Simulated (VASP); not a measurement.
# YSc (Pm-3m) in VASP: notebook

YSc is run at these levels: PBEsol; tasks: single point.

Program: VASP 6.6.1. These are calculated values, not measurements. Logs are shortened: lines on timing, memory, paths and dates and some standing lists are left out, and cuts for length are marked.

### Step 1. The cell of the first run

The structure is cubic, space group Pm-3m (No. 221). The conventional cell has a = 3.795 Å, b = 3.795 Å, c = 3.795 Å, α = 90.00°, β = 90.00°, γ = 90.00°. Sc (site symmetry m-3m) has 8 Y at 3.29 Å and 6 Sc at 3.80 Å within 4.3 Å. Within 4.3 Å of Y (site symmetry m-3m) lie 8 Sc at 3.29 Å and 6 Y at 3.80 Å.

### Step 2. Single point, PBEsol

Contents of INCAR:

```
PREC = Accurate
ENCUT = 520
EDIFF = 1E-7
ISMEAR = -1
SIGMA = 0.05
LREAL = F
LASPH = T
NELM = 80
ALGO = Normal
ISIF = 2
LWAVE = F
LCHARG = F
GGA = PS
NBANDS = 18
```

Contents of KPOINTS:

```
regular mesh
0
Gamma
  6 6 6
```

Contents of POSCAR:

```
YSc
1.0
    3.7953352271      0.0000000000      0.0000000000
    0.0000000000      3.7953352271      0.0000000000
    0.0000000000      0.0000000000      3.7953352271
Sc Y
1 1
Direct
    0.0000000000      0.0000000000      0.0000000000
    0.5000000000      0.5000000000      0.5000000000
```

Potentials or basis: VASP PAW PBE potentials, release 64 (Sc_sv, Y_sv).

Started as:

```
$ cat potpaw_PBE.64/Sc_sv/POTCAR potpaw_PBE.64/Y_sv/POTCAR > POTCAR
$ mpirun -np 1 vasp_std > vasp.out
```

OUTCAR:

```text
PREC = Accurate
   ENCUT = 520
   EDIFF = 1E-7
   ISMEAR = -1
   LREAL = F
   LASPH = T
   NELM = 80
   ISIF = 2
   GGA = PS

 ion  position               nearest neighbor table
   1  0.000  0.000  0.000-   2 3.29   2 3.29   2 3.29   2 3.29   2 3.29   2 3.29   2 3.29   2 3.29

   2  0.500  0.500  0.500-   1 3.29   1 3.29   1 3.29   1 3.29   1 3.29   1 3.29   1 3.29   1 3.29

  LATTYP: Found a simple cubic cell.
 ALAT       =     3.7953352271

  Lattice vectors:

 A1 = (   3.7953352271,   0.0000000000,   0.0000000000)
 A2 = (   0.0000000000,   3.7953352271,   0.0000000000)
 A3 = (   0.0000000000,   0.0000000000,   3.7953352271)

Analysis of symmetry for initial positions (statically):
=====================================================================
 Subroutine PRICEL returns:
 Original cell was already a primitive cell.

 Routine SETGRP: Setting up the symmetry group for a
 simple cubic supercell.

 Subroutine GETGRP returns: Found 48 space group operations
 (whereof 48 operations were pure point group operations)
 out of a pool of 48 trial point group operations.

The static configuration has the point symmetry O_h .

Analysis of symmetry for dynamics (positions and initial velocities):
=====================================================================
 Subroutine PRICEL returns:
 Original cell was already a primitive cell.

 Routine SETGRP: Setting up the symmetry group for a
 simple cubic supercell.

 Subroutine GETGRP returns: Found 48 space group operations
 (whereof 48 operations were pure point group operations)
 out of a pool of 48 trial point group operations.

The dynamic configuration has the point symmetry O_h .

 Subroutine INISYM returns: Found 48 space group operations
 (whereof 48 operations are pure point group operations),
 and found     1 'primitive' translations

----------------------------------------------------------------------------------------

                                     Primitive cell

  volume of cell :      54.6702

  direct lattice vectors                    reciprocal lattice vectors
     3.795335227  0.000000000  0.000000000     0.263481337  0.000000000  0.000000000
     0.000000000  3.795335227  0.000000000     0.000000000  0.263481337  0.000000000
     0.000000000  0.000000000  3.795335227     0.000000000  0.000000000  0.263481337

  length of vectors
     3.795335227  3.795335227  3.795335227     0.263481337  0.263481337  0.263481337

  position of ions in fractional coordinates (direct lattice)
     0.000000000  0.000000000  0.000000000
     0.500000000  0.500000000  0.500000000

  ion indices of the primitive-cell ions
   primitive index   ion index
                 1           1
                 2           2

----------------------------------------------------------------------------------------

 KPOINTS: regular mesh

Automatic generation of k-mesh.
 Grid dimensions read from file:
 generate k-points for:    6    6    6

 Generating k-lattice:

  Cartesian coordinates                     Fractional coordinates (reciprocal lattice)
     0.043913556  0.000000000  0.000000000     0.166666667  0.000000000  0.000000000
     0.000000000  0.043913556  0.000000000     0.000000000  0.166666667  0.000000000
     0.000000000  0.000000000  0.043913556     0.000000000  0.000000000  0.166666667

  Length of vectors
     0.043913556  0.043913556  0.043913556

  Shift w.r.t. Gamma in fractional coordinates (k-lattice)
     0.000000000  0.000000000  0.000000000

 Subroutine IBZKPT returns following result:
 ===========================================

 Found     20 irreducible k-points:

 Following reciprocal coordinates:
            Coordinates               Weight
  0.000000  0.000000  0.000000      1.000000
  0.166667  0.000000  0.000000      6.000000
  0.333333  0.000000  0.000000      6.000000
  0.500000  0.000000  0.000000      3.000000
  0.166667  0.166667  0.000000     12.000000
  0.333333  0.166667  0.000000     24.000000
[... 12 lines left out ...]
  0.500000  0.500000  0.333333      6.000000
  0.500000  0.500000  0.500000      1.000000
   k-points           NKPTS =     20   k-points in BZ     NKDIM =     20   number of bands    NBANDS=     18
   number of dos      NEDOS =    301   number of ions     NIONS =      2
   total plane-waves  NPLWV =  21952
   dimension x,y,z NGX =    28 NGY =   28 NGZ =   28
   dimension x,y,z NGXF=    56 NGYF=   56 NGZF=   56
   ions per type =               1   1
   NGX,Y,Z   is equivalent  to a cutoff of  12.26, 12.26, 12.26 a.u.
   NGXF,Y,Z  is equivalent  to a cutoff of  24.53, 24.53, 24.53 a.u.
 SYSTEM =  unknown system
   PREC   = accura    normal or accurate (medium, high low for compatibility)
   ISTART =      0    job   : 0-new  1-cont  2-samecut
   ICHARG =      2    charge: 1-file 2-atom 10-const
   ISPIN  =      1    spin polarized calculation?
   LNONCOLLINEAR =      F non collinear calculations
   LSORBIT =      F    spin-orbit coupling
   LASPH  =      T    aspherical Exc in radial PAW
   ENCUT  =  520.0 eV  38.22 Ry    6.18 a.u.   7.06  7.06  7.06*2*pi/ulx,y,z
   NELM   =     80;   NELMIN=  2; NELMDL= -5     # of ELM steps
   EDIFF  = 0.1E-06   stopping-criterion for ELM
   LREAL  =      F    real-space projection
   EDIFFG = 0.1E-05   stopping-criterion for IOM
   NSW    =      0    number of steps for IOM
   IBRION =     -1    ionic relax: 0-MD 1-quasi-New 2-CG
   NFREE  =      0    steps in history (QN), initial steepest desc. (CG)
   ISIF   =      2    stress and relaxation
   ISYM   =      2    0-nonsym 1-usesym 2-fastsym
   POTIM  = 0.5000    time-step for ionic-motion
   TEBEG  =    0.0;   TEEND  =   0.0 temperature during run
   PSTRESS=    0.0 pullay stress
   NELECT =      22.0000    total number of electrons
   NUPDOWN=      -1.0000    fix difference up-down
   EMIN   =  10.00;   EMAX   =-10.00  energy-range for DOS
   EFERMI =   0.00;   METHOD = LEGACY
   ISMEAR =    -1;   SIGMA  =   0.05  broadening in eV -4-tet -1-fermi 0-gaus
   EFERMI_NEDOS =   21; number of points for ismear=-14 and -15
   IALGO  =     38    algorithm
   IMIX   =      4    mixing-type and parameters
     AMIX     =   0.40;   BMIX     =  1.00
     AMIX_MAG =   1.60;   BMIX_MAG =  1.00
  volume/ion in A,a.u.               =      27.34       184.47
  Fermi-wavevector in a.u.,A,eV,Ry     =   1.208645  2.284009 19.875714  1.460824
  Thomas-Fermi vector in A             =   2.344247
   LORBIT       =      0    0 simple, 1 ext, 2 COOP (PROOUT), +10 PAW based schemes
   GGA     = PS    functional components
   LHFCALC =     F    Hartree Fock is set to
   AEXX    =    0.0000 exact exchange contribution
   IVDW    =     0    specifies the selected vdW correction
   LEPSILON=     F    determine dielectric tensor
   LRPA    =     F    only Hartree local field effects (RPA)
 non-spin polarized calculation
  energy-cutoff  :      520.00
  volume of cell :       54.67
 maximum number of plane-waves:      1492
   NGX = 15   NGY = 15   NGZ = 15

 number of electron      21.9999997 magnetization

 Free energy of the ion-electron system (eV)
  ---------------------------------------------------
  ext. energy  EPLUGINS =         0.00000000
  ---------------------------------------------------
  free energy    TOTEN  =       -13.24334119 eV

  energy without entropy =      -13.21399254  energy(sigma->0) =      -13.22866687

 E-fermi :   3.5663     XC(G=0):  -9.9412

 val. band max:        3.5256804926   @ k =   0.3333   0.3333   0.0000
 cond. band min:       3.6040792419   @ k =   0.5000   0.3333   0.3333
 fundamental gap:      0.0783987493
 Fermi energy:         3.5663463634

 k-point     1 :       0.0000    0.0000    0.0000
  band No.  band energies     occupation
      1     -46.0068      2.00000
      2     -38.7356      2.00000
      3     -24.7063      2.00000
      4     -24.7063      2.00000
      5     -24.7063      2.00000
      6     -18.6885      2.00000
[... 10 lines left out ...]
     17       8.5382      0.00000
     18       8.5382      0.00000

 k-point     2 :       0.1667    0.0000    0.0000
  band No.  band energies     occupation
      1     -46.0060      2.00000
      2     -38.7331      2.00000
      3     -24.7172      2.00000
      4     -24.7045      2.00000
      5     -24.7045      2.00000
      6     -18.7400      2.00000
[... 10 lines left out ...]
     17       7.2472      0.00000
     18       7.2472      0.00000

 k-point     3 :       0.3333    0.0000    0.0000
  band No.  band energies     occupation
      1     -46.0044      2.00000
      2     -38.7281      2.00000
      3     -24.7387      2.00000
      4     -24.7008      2.00000
      5     -24.7008      2.00000
      6     -18.8413      2.00000
[... 10 lines left out ...]
     17       6.0527      0.00000
     18       6.6641      0.00000

 k-point     4 :       0.5000    0.0000    0.0000
  band No.  band energies     occupation
      1     -46.0036      2.00000
      2     -38.7256      2.00000
      3     -24.7493      2.00000
      4     -24.6990      2.00000
      5     -24.6990      2.00000
      6     -18.8910      2.00000
[... 291 lines left out ...]
      4     -24.7340      2.00000
      5     -24.7312      2.00000
      6     -18.8498      2.00000
[... 10 lines left out ...]
     17       7.5801      0.00000
     18       8.3118      0.00000

 k-point    19 :       0.5000    0.5000    0.3333
  band No.  band energies     occupation
      1     -45.9985      2.00000
      2     -38.7061      2.00000
      3     -24.7448      2.00000
      4     -24.7448      2.00000
      5     -24.7301      2.00000
      6     -18.8468      2.00000
[... 10 lines left out ...]
     17       7.9923      0.00000
     18       8.7201      0.00000

 k-point    20 :       0.5000    0.5000    0.5000
  band No.  band energies     occupation
      1     -45.9978      2.00000
      2     -38.7034      2.00000
      3     -24.7419      2.00000
      4     -24.7419      2.00000
      5     -24.7419      2.00000
      6     -18.8463      2.00000
[... 10 lines left out ...]
     17       8.6147      0.00000
     18       8.7523      0.00000

------------------------ aborting loop because EDIFF is reached ----------------------------------------

  FORCE on cell =-STRESS in cart. coord.  units (eV):
  Direction    XX          YY          ZZ          XY          YZ          ZX
  --------------------------------------------------------------------------------------
  -------------------------------------------------------------------------------------
  Total       -0.0300710     -0.0300710     -0.0300710      0.0000000      0.0000000      0.0000000
  in kB       -0.8812676     -0.8812676     -0.8812676      0.0000000      0.0000000      0.0000000
  external PRESSURE =      -0.8812676 kB  Pullay stress =       0.0000000 kB

 VOLUME and BASIS-vectors are now :
 -----------------------------------------------------------------------------
  energy-cutoff  :      520.00
  volume of cell :       54.67
      direct lattice vectors                 reciprocal lattice vectors
     3.795335227  0.000000000  0.000000000     0.263481337  0.000000000  0.000000000
     0.000000000  3.795335227  0.000000000     0.000000000  0.263481337  0.000000000
     0.000000000  0.000000000  3.795335227     0.000000000  0.000000000  0.263481337

 POSITION                                       TOTAL-FORCE (eV/Angst)
 -----------------------------------------------------------------------------------
      0.00000      0.00000      0.00000         0.000000      0.000000      0.000000
      1.89767      1.89767      1.89767         0.000000      0.000000      0.000000
 -----------------------------------------------------------------------------------
    total drift:                                0.000000      0.000000      0.000000

  FREE ENERGIE OF THE ION-ELECTRON SYSTEM (eV)
  ---------------------------------------------------
  free  energy   TOTEN  =       -13.2433411933 eV

  energy  without entropy=      -13.2139925421  energy(sigma->0) =      -13.22866687
```

It took 43 s on 1 thread of AMD EPYC 7R13, shared host; peak memory 0.15 GiB.

Results:

| Quantity | Value |
| --- | --- |
| Free energy | -13.2433 eV |
| Pressure | -0.1 GPa |
| Band gap on the k mesh | zero (bands 11 and 12 overlap by 0.76 eV) |

Caveat: the PAW data sets were made with another functional, which shifts forces and pressure a little.

### Step 3. Single point, PBEsol

This run uses another cell than the first one, of 27.13 Å³/atom.

Contents of INCAR:

```
PREC     = Accurate       # precision mode
ENCUT    = 520            # plane-wave cutoff, eV
EDIFF    = 1E-6           # SCF threshold, eV
ISMEAR   = -1             # smearing method
SIGMA    = 0.05           # smearing width, eV
LREAL    = False          # projectors in reciprocal space
LASPH    = True           # aspherical terms in the spheres
NELM     = 60             # most SCF steps
ALGO     = Normal         # electronic algorithm
ISIF     = 2              # what is computed and relaxed
LWAVE    = False          # write WAVECAR
LCHARG   = False          # write CHGCAR
GGA      = PS             # functional
NBANDS   = 18             # bands
```

Contents of KPOINTS:

```
regular mesh
0
Gamma
  7 7 7
```

Contents of POSCAR:

```
YSc
1.0
    3.7859795803      0.0000000000      0.0000000000
    0.0000000000      3.7859795803      0.0000000000
    0.0000000000      0.0000000000      3.7859795803
Sc Y
1 1
Direct
    0.0000000000      0.0000000000      0.0000000000
    0.5000000000      0.5000000000      0.5000000000
```

Potentials or basis: VASP PAW PBE potentials, release 64 (Sc_sv, Y_sv).

Started as:

```
$ cat potpaw_PBE.64/Sc_sv/POTCAR potpaw_PBE.64/Y_sv/POTCAR > POTCAR
$ mpirun -np 1 vasp_std > vasp.out
```

Run time: 36 s. Hardware: 1 thread of AMD EPYC 7R13, shared host; peak memory 0.15 GiB.

It converged, with:

```yaml
Free_energy: -13.2429 eV
Pressure: -0.1 GPa
Band_gap_on_the_k_mesh: zero (bands 11 and 12 overlap by 0.50 eV)
```

Levels at points of the mesh, in eV from the Fermi level:
```csv
k point,band 8,band 9,band 10,band 11,band 12,band 13,band 14,band 15
"(0.00, 0.00, 0.00)",-22.22,-5.09,-1.47,-1.47,1.47,1.47,1.47,3.25
```

Caveat: the PAW data sets were made with another functional, which shifts forces and pressure a little.

### Step 4. Single point, PBEsol

This run uses another cell than the first one, of 26.73 Å³/atom.

Contents of INCAR:

```
SYSTEM = YSc
PREC = Accurate
ENCUT = 520
EDIFF = 1E-7
ISMEAR = -1
SIGMA = 0.05
LREAL = .FALSE.
LASPH = .TRUE.
NELM = 60
ALGO = Normal
ISIF = 2
LWAVE = .FALSE.
LCHARG = .FALSE.
GGA = PS
NBANDS = 18
```

Contents of KPOINTS:

```
Automatic mesh
0
G
  7 7 7
  0 0 0
```

Contents of POSCAR:

```
YSc
1.0
    3.7669542361      0.0000000000      0.0000000000
    0.0000000000      3.7669542361      0.0000000000
    0.0000000000      0.0000000000      3.7669542361
Sc Y
1 1
Direct
    0.0000000000      0.0000000000      0.0000000000
    0.5000000000      0.5000000000      0.5000000000
```

Started as:

```
$ cat potpaw_PBE.64/Sc_sv/POTCAR potpaw_PBE.64/Y_sv/POTCAR > POTCAR
$ mpirun -np 1 vasp_std > vasp.out
```

Run time: 38 s. Hardware: 1 thread of AMD EPYC 7R13, shared host; peak memory 0.15 GiB.

It converged, with:

```
Free energy            : -13.2411 eV
Pressure               : 0.7 GPa
Band gap on the k mesh : zero (bands 11 and 12 overlap by 0.50 eV)
```

Levels at points of the mesh, in eV from the Fermi level:
```tsv
k point	band 9	band 10	band 11	band 12	band 13	band 14
(0.00, 0.00, 0.00)	-5.11	-1.51	-1.51	1.49	1.49	1.49
```

Caveat: the PAW data sets were made with another functional, which shifts forces and pressure a little.

[end of part 1 of 2]
